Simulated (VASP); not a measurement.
Consider the following.

```yaml
crystal:
  lattice:
    - [3.86360, 0.00000, 0.00000]
    - [-1.93180, 3.34598, 0.00000]
    - [0.00000, 0.00000, 24.61345]
  atoms:
    - { symbol: O, position: [0.66667, 0.33333, 0.34127] }
    - { symbol: O, position: [0.33333, 0.66667, 0.46728] }
    - { symbol: O, position: [0.00000, 0.00000, 0.40486] }
    - { symbol: O, position: [0.00000, 0.00000, 0.59514] }
    - { symbol: O, position: [0.66667, 0.33333, 0.53272] }
    - { symbol: O, position: [0.33333, 0.66667, 0.65873] }
    - { symbol: Ce, position: [0.33333, 0.66667, 0.37259] }
    - { symbol: Ce, position: [0.00000, 0.00000, 0.50000] }
    - { symbol: Ce, position: [0.66667, 0.33333, 0.62741] }
```

The numbers are results of PBE GGA, VASP's PBE PAW potentials (set 64) (plane waves; VASP), not measurements. Run with PREC = Normal, 450 eV cut-off, 6×6×1 Γ-centred mesh, Gaussian smearing of 0.050 eV, potentials O Ce.

Q: Estimate the energy per atom (σ→0).

A: 
```yaml
energy per atom (σ→0): -8.628 eV/atom
```

Total energies compare only between runs with the same potentials, cut-off and functional.

The cell is a thin slab with vacuum, built from CeO2 (fluorite): (111) face. The run is not spin-polarised, so no magnetic state was tried.
